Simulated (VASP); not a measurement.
Calculation: PBE GGA, VASP's PBE PAW potentials (set 64) (plane waves; VASP).

A VASP calculation is set up with these files.

**INCAR**
```
LASPH=.TRUE.   # aspherical one-centre terms
ENCUT=520   # plane-wave cut-off (eV)
KGAMMA=.TRUE.
ISIF=2   # forces and stress, cell fixed
EDIFF=1E-6   # SCF stop (eV)
SIGMA=0.05   # width (eV)
LMAXMIX=6
GGA=PE
LWAVE=.FALSE.
LREAL=.FALSE.   # projection in real space or not
ALGO=Normal   # blocked Davidson
SYSTEM=EuO
NELM=100   # most electronic steps
ISMEAR=0   # Gaussian
PREC=Accurate
KSPACING=0.5
LCHARG=.FALSE.
```

POSCAR:
```
EuO
1.0
  0.0000000000   2.6214000000   2.6214000000
  2.6214000000   0.0000000000   2.6214000000
  2.6214000000   2.6214000000   0.0000000000
Eu O
1 1
Cartesian
  0.0000000000   0.0000000000   0.0000000000
  2.6214000000   2.6214000000   2.6214000000
```

POTCAR, in this order: Eu_2 O (PBE.64 set). Program: vasp_std.

The 4f electrons are frozen in the core of the lanthanide potential, so 4f levels, which can set the real gap, and their magnetism are missing.

### Question
Estimate the energy per atom (σ→0), pressure.

### Answer

| Property | Value |
|---|---|
| energy per atom (σ→0) | -6.499 eV/atom |
| pressure | -12.08 GPa |

File OSZICAR:
```
...
DAV:   7    -0.129925713993E+02    0.14999E+00   -0.90367E-01   345   0.800E+00    0.752E+00
DAV:   8    -0.129981353567E+02   -0.55640E-02   -0.91841E-02   329   0.424E+00    0.861E-01
DAV:   9    -0.129969520435E+02    0.11833E-02   -0.43032E-03   341   0.826E-01    0.170E-01
DAV:  10    -0.129976042975E+02   -0.65225E-03   -0.66074E-04   272   0.271E-01    0.951E-02
DAV:  11    -0.129976581092E+02   -0.53812E-04   -0.18777E-04   343   0.157E-01    0.181E-02
DAV:  12    -0.129976630073E+02   -0.48980E-05   -0.18457E-05   238   0.390E-02    0.436E-03
DAV:  13    -0.129976632176E+02   -0.21028E-06   -0.15678E-06   223   0.118E-02
   1 F= -.12997663E+02 E0= -.12997663E+02  d E =-.187945E-18
```

The compound is EuO in the rock salt structure. The cell was not relaxed at this level. The run is one of a series of settings (KGAMMA = .TRUE., KSPACING = 0.5, KPOINTS file removed against the base run), some of them coarse on purpose.
